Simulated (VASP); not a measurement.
All values below come from PBE GGA, VASP's PBE PAW potentials (set 64) (plane waves; VASP 6.6.1).

A VASP calculation is set up with these files.

File KPOINTS:
```
Automatic mesh
0
Gamma
7 7 7
0 0 0
```

INCAR:
```
SYSTEM=Ge
PREC=Accurate; ENCUT=400; LREAL=F
LASPH=F
EDIFF=1E-6; NELM=100; ALGO=Normal
LMAXMIX=4
ISMEAR=0; SIGMA=0.05
GGA=PE
ISIF=2
LWAVE=F; LCHARG=F
```

File POSCAR:
```
Ge
1
    0.0000000000     2.8855800000     2.8855800000
    2.8855800000     0.0000000000     2.8855800000
    2.8855800000     2.8855800000     0.0000000000
Ge
2
Direct
  0.0000000000   0.0000000000   0.0000000000
  0.2500000000   0.2500000000   0.2500000000
```

POTCAR, in this order: Ge_d (PBE.64 set). Program: vasp_std.

Output

**OSZICAR**
```
       N       E                     dE             d eps       ncg     rms          rms(c)
DAV:   1     0.152341288279E+03    0.15234E+03   -0.13609E+04   730   0.367E+03
DAV:   2     0.106121879919E+02   -0.14173E+03   -0.13977E+03   720   0.494E+02
DAV:   3    -0.849253203529E+01   -0.19105E+02   -0.18979E+02   794   0.139E+02
DAV:   4    -0.907485751569E+01   -0.58233E+00   -0.58122E+00   804   0.284E+01
DAV:   5    -0.908522648985E+01   -0.10369E-01   -0.10368E-01   834   0.384E+00    0.297E+00
DAV:   6    -0.903916788912E+01    0.46059E-01   -0.19869E-02   778   0.164E+00    0.178E+00
DAV:   7    -0.901338019232E+01    0.25788E-01   -0.49343E-02   748   0.226E+00    0.150E-01
DAV:   8    -0.901504003873E+01   -0.16598E-02   -0.58471E-03   838   0.118E+00    0.530E-02
DAV:   9    -0.901510444645E+01   -0.64408E-04   -0.32281E-04   924   0.341E-01    0.204E-02
DAV:  10    -0.901513574686E+01   -0.31300E-04   -0.78887E-05   884   0.976E-02    0.627E-03
DAV:  11    -0.901513710772E+01   -0.13609E-05   -0.61848E-06   904   0.493E-02    0.137E-03
DAV:  12    -0.901513730294E+01   -0.19522E-06   -0.35242E-07   522   0.850E-03
   1 F= -.90151373E+01 E0= -.90149051E+01  d E =-.464350E-03
```

### OUTCAR
```
------------------------ aborting loop because EDIFF is reached ----------------------------------------
  FORCE on cell =-STRESS in cart. coord.  units (eV):
  Direction    XX          YY          ZZ          XY          YZ          ZX
  --------------------------------------------------------------------------------------
  Total       -0.1962876     -0.1962876     -0.1962876      0.0000000      0.0000000      0.0000000
  in kB       -6.5444645     -6.5444645     -6.5444645      0.0000000      0.0000000      0.0000000
  external PRESSURE =      -6.5444645 kB  Pullay stress =       0.0000000 kB
  volume of cell :       48.05
      direct lattice vectors                 reciprocal lattice vectors
     0.000000000  2.885580000  2.885580000    -0.173275390  0.173275390  0.173275390
     2.885580000  0.000000000  2.885580000     0.173275390 -0.173275390  0.173275390
     2.885580000  2.885580000  0.000000000     0.173275390  0.173275390 -0.173275390
 POSITION                                       TOTAL-FORCE (eV/Angst)
 -----------------------------------------------------------------------------------
      0.00000      0.00000      0.00000         0.000000      0.000000      0.000000
      1.44279      1.44279      1.44279        -0.000000     -0.000000     -0.000000
 -----------------------------------------------------------------------------------
    total drift:                                0.000000      0.000000      0.000000
  FREE ENERGIE OF THE ION-ELECTRON SYSTEM (eV)
  ---------------------------------------------------
  free  energy   TOTEN  =        -9.0151373029 eV

  energy  without entropy=       -9.0146729529  energy(sigma->0) =       -9.01490513
```
(Selected blocks of OUTCAR.)

**OUTCAR**
```
 val. band max:        4.0498671203   @ k =   0.1429   0.0000   0.0000

 cond. band min:       4.4326522957   @ k =   0.0000   0.0000   0.0000


 Fermi energy:         4.4312363847

 k-point     1 :       0.0000    0.0000    0.0000
  band No.  band energies     occupation
      1     -20.2987      2.00000
      2     -20.2987      2.00000
      3     -20.2987      2.00000
      4     -20.2674      2.00000
      5     -20.2674      2.00000
      6     -20.0866      2.00000
      7     -20.0866      2.00000
      8     -20.0866      2.00000
      9     -20.0780      2.00000
     10     -20.0780      2.00000
     11      -7.8999      2.00000
     12       3.9352      2.00000
     13       4.4327      0.96805
     14       4.4327      0.96782
     15       4.4327      0.96782
     16       6.9574      0.00000
     17       6.9574      0.00000
     18       6.9574      0.00000

 k-point     2 :       0.1429    0.0000    0.0000
  band No.  band energies     occupation
      1     -20.3068      2.00000
      2     -20.3068      2.00000
      3     -20.2957      2.00000
      4     -20.2558      2.00000
      5     -20.2558      2.00000
      6     -20.1000      2.00000
      7     -20.1000      2.00000
      8     -20.0898      2.00000
      9     -20.0668      2.00000
     10     -20.0668      2.00000
     11      -7.6659      2.00000
     12       1.6541      2.00000
     13       4.0499      2.00000
     14       4.0499      2.00000
     15       5.2074      0.00000
     16       7.4742      0.00000
     17       7.4742      0.00000
     18       7.9948      0.00000

 k-point     3 :       0.2857    0.0000    0.0000
  band No.  band energies     occupation
      1     -20.3158      2.00000
      2     -20.3158      2.00000
      3     -20.2891      2.00000
      4     -20.2399      2.00000
      5     -20.2399      2.00000
      6     -20.1129      2.00000
      7     -20.1129      2.00000
      8     -20.0971      2.00000
      9     -20.0572      2.00000
...
```

The compound is Ge in the diamond structure. The cell was not relaxed at this level. The printed band edges don't bound a gap: the threefold level at Γ is partly filled, so Ge comes out gapless here, whereas real Ge is a semiconductor. The run is one of a series of settings (LASPH = .FALSE. against the base run), some of them coarse on purpose.
